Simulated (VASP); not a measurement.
# Mg2MnCu4Sn (Amm2) in VASP: single point with PBE

Aim: the single point of Mg2MnCu4Sn with PBE.

Program: VASP 6.6.1. These are calculated values, not measurements. Logs are shortened: lines on timing, memory, paths and dates and some standing lists are left out, and cuts for length are marked.

## Step 1: The cell of the first run

It takes space group Amm2 (No. 38, orthorhombic). Conventional cell: a = 4.451 Å, b = 5.708 Å, c = 9.815 Å, α = 90.00°, β = 90.00°, γ = 90.00°. Within 3.6 Å of Sn (site symmetry mm2) lie 2 Mn at 2.70 Å and 6 Cu at 2.74 to 2.94 Å and 4 Mg at 2.86 Å. Within 3.5 Å of Cu (site symmetry mm2) lie 6 Cu at 2.63 to 3.05 Å and 4 Mg at 2.82 Å and 2 Sn at 2.85 Å. Within 3.5 Å of Cu (site symmetry m) lie 6 Cu at 2.63 to 3.05 Å and 2 Sn at 2.74 to 2.94 Å and 2 Mg at 2.74 Å and 2 Mn at 2.79 Å. Cu (site symmetry mm2) has 6 Cu at 2.67 to 2.72 Å and 4 Mg at 2.80 to 2.88 Å and 2 Mn at 2.85 Å within 3.5 Å. Mn (site symmetry mm2) has 2 Sn at 2.70 Å and 4 Mg at 2.74 to 2.94 Å and 6 Cu at 2.79 to 2.85 Å within 3.6 Å. Within 3.6 Å of Mg (site symmetry m) lie 2 Mg at 2.74 to 2.97 Å and 2 Mn at 2.74 to 2.94 Å and 6 Cu at 2.74 to 2.88 Å and 2 Sn at 2.86 Å.

## Step 2: Single point, PBE, collinear spin, ferromagnetic start

File POSCAR:

```
Mg2MnCu4Sn
1.0
    4.4513154072      0.0000000000      0.0000000000
    0.0000000000      2.8540554749      4.9075329586
    0.0000000000     -2.8540554749      4.9075329586
Sn Cu Mn Mg
1 4 1 2
Direct
    0.5000000000      0.6776692940      0.6776692940
    0.5000000000      0.1827567829      0.1827567829
    0.5000000000      0.6508887795      0.1729254230
    0.5000000000      0.1729254230      0.6508887795
    0.0000000000      0.3328431191      0.3328431191
    0.0000000000      0.8329615538      0.8329615538
    0.0000000000      0.8347266701      0.3150283777
    0.0000000000      0.3150283777      0.8347266701
```

File INCAR.step1:

```
SYSTEM = Mg2MnCu4Sn
PREC = Accurate ; ENCUT = 520
EDIFF = 1E-7 ; ISMEAR = -1
SIGMA = 0.03 ; LREAL = .FALSE.
LASPH = .TRUE. ; NELM = 150
ALGO = Normal ; ISIF = 2
LWAVE = .FALSE. ; LCHARG = .TRUE.
ISPIN = 2 ; MAGMOM = 0 0 0 0 0 3.4 0 0
LMAXMIX = 4 ; GGA = PE
NBANDS = 52 ; KPAR = 4
```

File KPOINTS.step1:

```
regular mesh
0
G
  8 6 6
  0 0 0
```

File INCAR.step2:

```
SYSTEM = Mg2MnCu4Sn
PREC = Accurate ; ENCUT = 520
EDIFF = 1E-7 ; ISMEAR = -5
SIGMA = 0.03 ; LREAL = .FALSE.
LASPH = .TRUE. ; NELM = 150
ALGO = Normal ; ISIF = 2
LWAVE = .FALSE. ; LCHARG = .FALSE.
ISPIN = 2 ; MAGMOM = 0 0 0 0 0 3.4 0 0
LORBIT = 11 ; LMAXMIX = 4
GGA = PE ; NBANDS = 52
NEDOS = 2001 ; ICHARG = 11
KPAR = 4
```

File KPOINTS.step2:

```
regular mesh
0
G
  12 9 9
  0 0 0
```

Potentials or basis: VASP PAW PBE potentials, release 64 (Sn_d, Cu, Mn_pv, Mg).

Started as:

```
cat potpaw_PBE.64/Sn_d/POTCAR potpaw_PBE.64/Cu/POTCAR potpaw_PBE.64/Mn_pv/POTCAR potpaw_PBE.64/Mg/POTCAR > POTCAR
cp INCAR.step1 INCAR
cp KPOINTS.step1 KPOINTS
mpirun -np 4 vasp_std > vasp.out
cp INCAR.step2 INCAR
cp KPOINTS.step2 KPOINTS
mpirun -np 4 vasp_std > vasp.out
```

OUTCAR:

```text
SYSTEM = Mg2MnCu4Sn
   PREC = Accurate
   ENCUT = 520
   EDIFF = 1E-7
   ISMEAR = -5
   LREAL = .FALSE.
   LASPH = .TRUE.
   NELM = 150
   ISIF = 2
   ISPIN = 2
   LORBIT = 11
   GGA = PE
   ICHARG = 11

 ion  position               nearest neighbor table
   1  0.500  0.678  0.678-   6 2.70   6 2.70   3 2.74   4 2.74   2 2.85   2 2.85   8 2.86   7 2.86
                             7 2.86   8 2.86   4 2.94   3 2.94
   2  0.500  0.183  0.183-   3 2.63   4 2.63   5 2.67   5 2.67   8 2.82   7 2.82   7 2.82   8 2.82
                             1 2.85   1 2.85
   3  0.500  0.651  0.173-   2 2.63   5 2.72   5 2.72   4 2.73   1 2.74   7 2.74   7 2.74   6 2.79
                             6 2.79   1 2.94
   4  0.500  0.173  0.651-   2 2.63   5 2.72   5 2.72   3 2.73   1 2.74   8 2.74   8 2.74   6 2.79
                             6 2.79   1 2.94
   5  0.000  0.333  0.333-   2 2.67   2 2.67   4 2.72   3 2.72   3 2.72   4 2.72   7 2.80   8 2.80
                             6 2.85   6 2.85   8 2.88   7 2.88
   6  0.000  0.833  0.833-   1 2.70   1 2.70   8 2.74   7 2.74   4 2.79   3 2.79   3 2.79   4 2.79
                             5 2.85   5 2.85   8 2.94   7 2.94
   7  0.000  0.835  0.315-   8 2.74   6 2.74   3 2.74   3 2.74   5 2.80   2 2.82   2 2.82   1 2.86
                             1 2.86   5 2.88   6 2.94   8 2.97
   8  0.000  0.315  0.835-   7 2.74   6 2.74   4 2.74   4 2.74   5 2.80   2 2.82   2 2.82   1 2.86
                             1 2.86   5 2.88   6 2.94   7 2.97

  LATTYP: Found a base centered orthorhombic cell.
 ALAT       =     5.7081109498
 B/A-ratio  =     1.7194945935
 C/A-ratio  =     0.7798228602

  Lattice vectors:

 A1 = (   0.0000000000,   2.8540554749,  -4.9075329586)
 A2 = (   0.0000000000,   2.8540554749,   4.9075329586)
 A3 = (   4.4513154072,   0.0000000000,   0.0000000000)

Analysis of symmetry for initial positions (statically):
=====================================================================
 Subroutine PRICEL returns:
 Original cell was already a primitive cell.

 Routine SETGRP: Setting up the symmetry group for a
 base centered orthorhombic supercell.

 Subroutine GETGRP returns: Found  4 space group operations
 (whereof  4 operations were pure point group operations)
 out of a pool of  8 trial point group operations.

The static configuration has the point symmetry C_2v.

Analysis of symmetry for dynamics (positions and initial velocities):
=====================================================================
 Subroutine PRICEL returns:
 Original cell was already a primitive cell.

 Routine SETGRP: Setting up the symmetry group for a
 base centered orthorhombic supercell.

 Subroutine GETGRP returns: Found  4 space group operations
 (whereof  4 operations were pure point group operations)
 out of a pool of  8 trial point group operations.

The dynamic configuration has the point symmetry C_2v.

[... 174 lines left out ...]
 E-fermi :   6.5956     XC(G=0): -11.1922

 val. band max:        6.7813243477   @ k =   0.0000  -0.3333   0.3333
 cond. band min:       6.4108920948   @ k =   0.0000   0.0000   0.0000
 fundamental gap:     -0.3704322528
 Fermi energy:         6.5955809982

 spin component 1

 k-point     1 :       0.0000    0.0000    0.0000
  band No.  band energies     occupation
      1     -43.0827      1.00000
      2     -43.0552      1.00000
      3     -43.0269      1.00000
      4     -14.7789      1.00000
      5     -14.7760      1.00000
      6     -14.7547      1.00000
[... 1237 lines left out ...]
     48      12.2151      0.00000
     49      12.7122      0.00000

 [... further k-points ...]

 spin component 2

 k-point     1 :       0.0000    0.0000    0.0000
  band No.  band energies     occupation
      1     -39.5466      1.00000
      2     -39.5146      1.00000
      3     -39.4235      1.00000
      4     -14.7826      1.00000
      5     -14.7798      1.00000
      6     -14.7681      1.00000
[... 1237 lines left out ...]
     48      12.4200      0.00000
     49      12.7921      0.00000

 [... further k-points ...]

 [bands above 49 left out]

------------------------ aborting loop because EDIFF is reached ----------------------------------------

  FORCE on cell =-STRESS in cart. coord.  units (eV):
  Direction    XX          YY          ZZ          XY          YZ          ZX
  --------------------------------------------------------------------------------------
  -------------------------------------------------------------------------------------
  Total        0.4387668      0.3032600      0.2010913      0.0000000      0.0000000      0.0000000
  in kB        5.6376786      3.8965634      2.5838058      0.0000000      0.0000000      0.0000000
  external PRESSURE =       4.0393493 kB  Pullay stress =       0.0000000 kB

 VOLUME and BASIS-vectors are now :
 -----------------------------------------------------------------------------
  energy-cutoff  :      520.00
  volume of cell :      124.69
      direct lattice vectors                 reciprocal lattice vectors
     4.451315407  0.000000000  0.000000000     0.224652694  0.000000000  0.000000000
     0.000000000  2.854055475  4.907532959     0.000000000  0.175189307  0.101884186
     0.000000000 -2.854055475  4.907532959     0.000000000 -0.175189307  0.101884186

 POSITION                                       TOTAL-FORCE (eV/Angst)
 -----------------------------------------------------------------------------------
      2.22566      0.00000      6.65137         0.000000      0.000000     -0.022942
      2.22566      0.00000      1.79377         0.000000      0.000000     -0.023497
      2.22566      1.36413      4.04290         0.000000      0.020625      0.017588
      2.22566     -1.36413      4.04290         0.000000     -0.020625      0.017588
      0.00000      0.00000      3.26688         0.000000      0.000000      0.010435
      0.00000      0.00000      8.17557         0.000000      0.000000      0.012385
      0.00000      1.48325      5.64246         0.000000     -0.020753     -0.005778
      0.00000     -1.48325      5.64246         0.000000      0.020753     -0.005778
 -----------------------------------------------------------------------------------
    total drift:                                0.000000     -0.000000      0.001584

  FREE ENERGIE OF THE ION-ELECTRON SYSTEM (eV)
  ---------------------------------------------------
  free  energy   TOTEN  =       -29.9525414956 eV

  energy  without entropy=      -29.9525414956  energy(sigma->0) =      -29.95254150

 total charge

# of ion       s       p       d       tot
------------------------------------------
    1        1.145   1.305  10.020  12.470
    2        0.417   0.295   9.181   9.893
    3        0.410   0.310   9.169   9.889
    4        0.410   0.310   9.169   9.889
    5        0.428   0.311   9.148   9.887
    6        0.297   6.217   5.026  11.540
    7        0.207   0.171   0.029   0.406
    8        0.207   0.171   0.029   0.406
--------------------------------------------------
tot          3.521   9.088  51.770  64.379

 magnetization (x)

# of ion       s       p       d       tot
------------------------------------------
    1       -0.014  -0.040   0.004  -0.050
    2        0.015  -0.003  -0.009   0.003
    3       -0.016  -0.010   0.031   0.005
    4       -0.016  -0.010   0.031   0.005
    5       -0.012  -0.023   0.039   0.004
    6        0.032   0.029   3.330   3.390
    7       -0.008  -0.006  -0.000  -0.015
    8       -0.008  -0.006  -0.000  -0.015
--------------------------------------------------
tot         -0.028  -0.068   3.424   3.328
```

OSZICAR.step1:

```text
N       E                     dE             d eps       ncg     rms          rms(c)
DAV:   1     0.736997099046E+03    0.73700E+03   -0.33244E+04 13856   0.213E+03
DAV:   2     0.719764932857E+02   -0.66502E+03   -0.63969E+03 13520   0.507E+02
[... 13 lines left out ...]
DAV:  16    -0.299721341928E+02    0.26333E-06   -0.40801E-05 19472   0.109E-01    0.163E-02
DAV:  17    -0.299721340635E+02    0.12934E-06   -0.76412E-06 18220   0.331E-02    0.806E-03
DAV:  18    -0.299721330923E+02    0.97114E-06   -0.25841E-06 18412   0.290E-02    0.238E-03
DAV:  19    -0.299721329574E+02    0.13496E-06   -0.53955E-07 12840   0.587E-03    0.105E-03
DAV:  20    -0.299721327623E+02    0.19507E-06   -0.34636E-08  8036   0.256E-03    0.453E-04
DAV:  21    -0.299721327340E+02    0.28307E-07   -0.16398E-08  7964   0.157E-03
   1 F= -.29972133E+02 E0= -.29966119E+02  d E =-.120274E-01  mag=     3.4085
```

Wall time 9.8 min (4 MPI ranks of Intel Xeon Platinum 8559C (Emerald Rapids), shared host); peak memory 1.5 GiB.

Results:

| Quantity | Value |
| --- | --- |
| Net moment | 3.41 μB per cell |
| Site moments | Sn -0.05; Cu +0.00, +0.01 (each value once); Mn +3.39; Mg -0.01 μB |
| Valence electrons inside the program's atomic spheres | Sn 12.47; Cu 9.89; Mn 11.54; Mg 0.41 |

Caveat: spin-orbit coupling is left out, which moves the levels of the heavy elements; tetrahedron occupations give inexact forces and stress in metals.
